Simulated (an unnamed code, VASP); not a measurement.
# Cross-check of Tl (dimer Tl chain) between VASP and the unnamed code, part 2 of 2

One calculation is typed for both programs; each brings its own data sets. How far apart do they land? Of the first pair: The structure shown is the start of the unnamed-code relaxation below; VASP solves that cell, so the two are compared at the walk's first step.

VASP 6.6.1 and the unnamed code.

So far: The structure; the unnamed code: relaxation, PBE; VASP: single point, PBE, start cell, pair 1.

## 3. VASP: single point, PBE, start cell, pair 1 (continued)

Level of this step: VASP Kohn-Sham DFT of a periodic cell, PBE, VASP PAW PBE potentials, recommended; plane waves and PAW (Tl_d) (VASP).

Numbers of over 12 decimals in the logs are rounded to 6 here.

OUTCAR, selected parts (step 3):

```text
 ion  position               nearest neighbor table
   1  0.500  0.500  0.000-   2 2.48   2 3.03
   2  0.500  0.500  0.450-   1 2.48   1 3.03

----------------------------------------------------------------------------------------

  volume of cell :     309.9375

  direct lattice vectors                    reciprocal lattice vectors
     7.500000000  0.000000000  0.000000000     0.133333333  0.000000000  0.000000000
     0.000000000  7.500000000  0.000000000     0.000000000  0.133333333  0.000000000
     0.000000000  0.000000000  5.510000000     0.000000000  0.000000000  0.181488203

 Following reciprocal coordinates:
            Coordinates               Weight
  0.000000  0.000000  0.000000      1.000000
  0.000000  0.000000  0.066667      2.000000
  0.000000  0.000000  0.133333      2.000000
  0.000000  0.000000  0.200000      2.000000
  0.000000  0.000000  0.266667      2.000000
  0.000000  0.000000  0.333333      2.000000
  0.000000  0.000000  0.400000      2.000000
  0.000000  0.000000  0.466667      2.000000
   k-points           NKPTS =      8   k-points in BZ     NKDIM =      8   number of bands    NBANDS=     20
   number of dos      NEDOS =    301   number of ions     NIONS =      2
   total plane-waves  NPLWV = 131712
   dimension x,y,z NGX =    56 NGY =   56 NGZ =   42
   dimension x,y,z NGXF=   112 NGYF=  112 NGZF=   84
   ions per type =               2
   NGX,Y,Z   is equivalent  to a cutoff of  12.41, 12.41, 12.67 a.u.
   NGXF,Y,Z  is equivalent  to a cutoff of  24.83, 24.83, 25.34 a.u.
 SYSTEM =  unknown system
   PREC   = accura    normal or accurate (medium, high low for compatibility)
   ISTART =      0    job   : 0-new  1-cont  2-samecut
   ICHARG =      2    charge: 1-file 2-atom 10-const
   ISPIN  =      1    spin polarized calculation?
   LNONCOLLINEAR =      F non collinear calculations
   LSORBIT =      F    spin-orbit coupling
[...]
EFERMI_NEDOS =   21; number of points for ismear=-14 and -15
   IALGO  =     38    algorithm
   IMIX   =      4    mixing-type and parameters
     AMIX     =   0.40;   BMIX     =  1.00
     AMIX_MAG =   1.60;   BMIX_MAG =  1.00
  volume/ion in A,a.u.               =     154.97      1045.78
  Fermi-wavevector in a.u.,A,eV,Ry     =   0.716651  1.354275  6.987804  0.513589
  Thomas-Fermi vector in A             =   1.805127
   LORBIT       =      0    0 simple, 1 ext, 2 COOP (PROOUT), +10 PAW based schemes
   GGA     = PE    functional components
   LHFCALC =     F    Hartree Fock is set to
   AEXX    =    0.0000 exact exchange contribution
   IVDW    =     0    specifies the selected vdW correction
   LEPSILON=     F    determine dielectric tensor
   LRPA    =     F    only Hartree local field effects (RPA)
 non-spin polarized calculation
  energy-cutoff  :      520.00
  volume of cell :      309.94
 maximum number of plane-waves:      8356
 NGX is ok and might be reduce to    54
   NGX = 27   NGY = 27   NGZ = 21

 number of electron      26.0000012 magnetization

 Free energy of the ion-electron system (eV)
  ---------------------------------------------------
  PAW double counting   =      2770.36732191    -2709.81954080
  entropy T*S    EENTRO =        -0.02904772
  ext. energy  EPLUGINS =         0.00000000
  ---------------------------------------------------
  free energy    TOTEN  =        -1.56588565 eV

  energy without entropy =       -1.53683793  energy(sigma->0) =       -1.55136179

 E-fermi :  -1.5486

 val. band max:       -1.5550635020   @ k =   0.0000   0.0000   0.2000
 cond. band min:      -1.3632996923   @ k =   0.0000   0.0000   0.2667
 fundamental gap:      0.1917638097
 Fermi energy:        -1.5485510019

 k-point     1 :       0.0000    0.0000    0.0000
  band No.  band energies     occupation
      1     -15.3179      2.00000
      2     -14.2585      2.00000
      3     -14.2585      2.00000
      4     -13.5873      2.00000
      5     -13.5869      2.00000
      6     -13.3854      2.00000
      7     -13.3850      2.00000
      8     -12.9397      2.00000
      9     -12.9397      2.00000
     10     -12.5681      2.00000
     11      -9.5387      2.00000
     12      -4.0058      2.00000
     13      -2.6315      2.00000
     14      -1.8133      1.99003
     15      -1.8133      1.99003
     16       0.8270      0.00000
     17       2.2949      0.00000
     18       2.6965      0.00000
     19       2.6965      0.00000
     20       4.0558      0.00000

 k-point     2 :       0.0000    0.0000    0.0667
  band No.  band energies     occupation
      1     -15.2981      2.00000
      2     -14.2511      2.00000
      3     -14.2511      2.00000
      4     -13.5862      2.00000
      5     -13.5857      2.00000
      6     -13.3867      2.00000
      7     -13.3862      2.00000
      8     -12.9499      2.00000
      9     -12.9499      2.00000
     10     -12.5860      2.00000
     11      -9.5234      2.00000
     12      -4.4095      2.00000
     13      -2.1658      1.99999
     14      -1.7840      1.98214
     15      -1.7840      1.98214
     16       0.8486      0.00000
     17       2.3161      0.00000
     18       2.5682      0.00000
     19       2.5682      0.00000
     20       4.0760      0.00000

 k-point     3 :       0.0000    0.0000    0.1333
  band No.  band energies     occupation
      1     -15.2405      2.00000
      2     -14.2295      2.00000
      3     -14.2295      2.00000
      4     -13.5827      2.00000
      5     -13.5822      2.00000
      6     -13.3902      2.00000
      7     -13.3898      2.00000
      8     -12.9793      2.00000
      9     -12.9793      2.00000
     10     -12.6385      2.00000
     11      -9.4775      2.00000
     12      -5.0887      2.00000
     13      -1.6970      1.90230
     14      -1.6970      1.90230
     15      -1.3010      0.01405
     16       0.9137      0.00000
     17       2.2452      0.00000
     18       2.2452      0.00000
     19       2.3799      0.00000
     20       4.1366      0.00000

------------------------ aborting loop because EDIFF is reached ----------------------------------------

  FORCE on cell =-STRESS in cart. coord.  units (eV):
  Direction    XX          YY          ZZ          XY          YZ          ZX
  --------------------------------------------------------------------------------------
  augment   201.91203   201.91203   198.57027     0.00000     0.00000    -0.00000
  -------------------------------------------------------------------------------------
  Total        0.3805930      0.3805930      8.8676644      0.0000000      0.0000000      0.0000000
  in kB        1.9674206      1.9674206     45.8401156      0.0000000      0.0000000      0.0000000
  external PRESSURE =      16.5916523 kB  Pullay stress =       0.0000000 kB

 VOLUME and BASIS-vectors are now :
 -----------------------------------------------------------------------------
  energy-cutoff  :      520.00
  volume of cell :      309.94
      direct lattice vectors                 reciprocal lattice vectors
     7.500000000  0.000000000  0.000000000     0.133333333  0.000000000  0.000000000
     0.000000000  7.500000000  0.000000000     0.000000000  0.133333333  0.000000000
     0.000000000  0.000000000  5.510000000     0.000000000  0.000000000  0.181488203

 POSITION                                       TOTAL-FORCE (eV/Angst)
 -----------------------------------------------------------------------------------
      3.75000      3.75000      0.00000         0.000000      0.000000     -4.318531
      3.75000      3.75000      2.47950         0.000000     -0.000000      4.318531
 -----------------------------------------------------------------------------------
    total drift:                                0.000000      0.000000      0.000030

  FREE ENERGIE OF THE ION-ELECTRON SYSTEM (eV)
  ---------------------------------------------------
  free  energy   TOTEN  =        -1.5658856513 eV

  energy  without entropy=       -1.5368379346  energy(sigma->0) =       -1.55136179

[... 5 further parts left out ...]
```

## 4. Comparison

Known differences besides the potentials themselves: the cutoff is 420 eV in the unnamed code and 520 eV in VASP. Total energies have different zeros and are not compared.

Forces (eV/Å; atoms numbered as in POSCAR):

```tsv
atom	unnamed code x, y, z	VASP x, y, z
Tl1	0.000, 0.000, -4.286	0.000, 0.000, -4.319
Tl2	0.000, 0.000, 4.286	0.000, 0.000, 4.319
```

The forces differ by 19 meV/Å r.m.s., which is 0.7 % of the r.m.s. force of 2.493 eV/Å (both taken over all components).

## 5. The unnamed code: relaxation, PBE

This run makes the geometry at which the two programs are then compared. The cell compared in this pair holds 340.63 Å³, against 309.94 Å³ for the pair before.

The structure compared here is the end of the unnamed-code relaxation.

This is the run of step 2 again, met here at its other cell.

## 6. VASP: single point, PBE, cell relaxed in part, pair 2

The same cell, functional, mesh and smearing now go to VASP, with its own data sets.

INCAR reads:

```
SYSTEM = Tl
PREC     = Accurate       ! precision mode
ENCUT    = 520            ! plane-wave cutoff, eV
EDIFF    = 1E-6           ! SCF threshold, eV
ISMEAR   = -1             ! smearing method
SIGMA    = 0.05           ! smearing width, eV
LREAL    = .FALSE.        ! projectors in reciprocal space
LASPH    = .TRUE.         ! aspherical terms in the spheres
NELM     = 80             ! most SCF steps
ALGO     = Normal         ! electronic algorithm
ISIF     = 2              ! what is computed and relaxed
LWAVE    = .FALSE.        ! write WAVECAR
LCHARG   = .TRUE.         ! write CHGCAR
GGA      = PE             ! functional
LELF     = .TRUE.         ! ELF
LVHAR    = .TRUE.       
NBANDS   = 20             ! bands
```

POSCAR reads:

```
Tl
1.0
    7.5000000000      0.0000000000      0.0000000000
    0.0000000000      7.5000000000      0.0000000000
    0.0000000000      0.0000000000      6.0555813694
Tl
2
Direct
    0.5000000000      0.5000000000     -0.0250427288
    0.5000000000      0.5000000000      0.4750427288
```

KPOINTS reads:

```
regular mesh
0
G
  1 1 15
  0 0 0
```

The projector-augmented-wave data sets are Tl_d (PBE family, release 64).

Command:

```sh
$ mpirun -np 1 vasp_std > vasp.out
```

Log:

```text
[... set-up lines as in an earlier step ...]
 entering main loop
N       E                     dE             d eps       ncg     rms          rms(c)
DAV:   1     0.163054188420E+03    0.16305E+03   -0.98289E+03   328   0.936E+02
DAV:   2     0.418457701149E+01   -0.15887E+03   -0.15465E+03   372   0.210E+02
DAV:   3    -0.241266312655E+01   -0.65972E+01   -0.65557E+01   352   0.407E+01
DAV:   4    -0.247654568429E+01   -0.63883E-01   -0.63778E-01   344   0.441E+00
[...]
DAV:  12    -0.237578063774E+01   -0.14514E-05   -0.11713E-05   344   0.189E-02    0.418E-03
DAV:  13    -0.237579191853E+01   -0.11281E-04   -0.79351E-06   336   0.127E-02    0.271E-03
DAV:  14    -0.237579264754E+01   -0.72900E-06   -0.50721E-07   264   0.380E-03
   1 F= -.23757926E+01 E0= -.23541925E+01  d E =-.432003E-01
```

Parts of OUTCAR (step 6):

```text
 POSITION                                       TOTAL-FORCE (eV/Angst)
 -----------------------------------------------------------------------------------
      3.75000      3.75000      5.90393         0.000000      0.000000      0.002864
      3.75000      3.75000      2.87666         0.000000     -0.000000     -0.002864
 -----------------------------------------------------------------------------------
    total drift:                                0.000000      0.000000     -0.000021

  FREE ENERGIE OF THE ION-ELECTRON SYSTEM (eV)
  ---------------------------------------------------
  free  energy   TOTEN  =        -2.3757926475 eV

  energy  without entropy=       -2.3325923669  energy(sigma->0) =       -2.35419251

[... 1 further part left out ...]
[key lines of the parts left out:]
E-fermi :  -1.3646
```

## 7. Differences

What differs besides the data sets and the points named for the pairs above, as far as they apply: the unnamed code's pressure holds a Pulay correction, VASP's none. Total energies have different zeros and are not compared.

Both answers:

```tsv
quantity	unnamed code	VASP	difference
pressure (GPa)	0.13	0.12	+0.01
```

## 8. Results

```
r.m.s. force difference (single point, PBE, start cell, pair 1)          : 0.75 % of the r.m.s. force
difference in pressure (single point, PBE, cell relaxed in part, pair 2) : 0.014 GPa
```

**Reading.** The r.m.s. force difference is 0.75 % of the r.m.s. force (single point, PBE, start cell, pair 1), within the 3 % picked in this series as the mark of a large difference. Such differences can come from data sets, numerical settings and the points named under the comparisons, not from the functional's error against experiment.

[Lines on the potential files, build, host, timing and source positions are cut from VASP's logs without a mark.]

[Logs are printed without paths, hosts, clocks, repeated set-up lines and the standing remarks that a program may print on its own settings, such as how far it seeks lower states.]

[Hosts, paths, dates, database ids (printed as entryN), source tags and the programs' standing remarks are cut or masked in the printed files.]

[VASP runs that did not converge can be left out without a line of their own.]
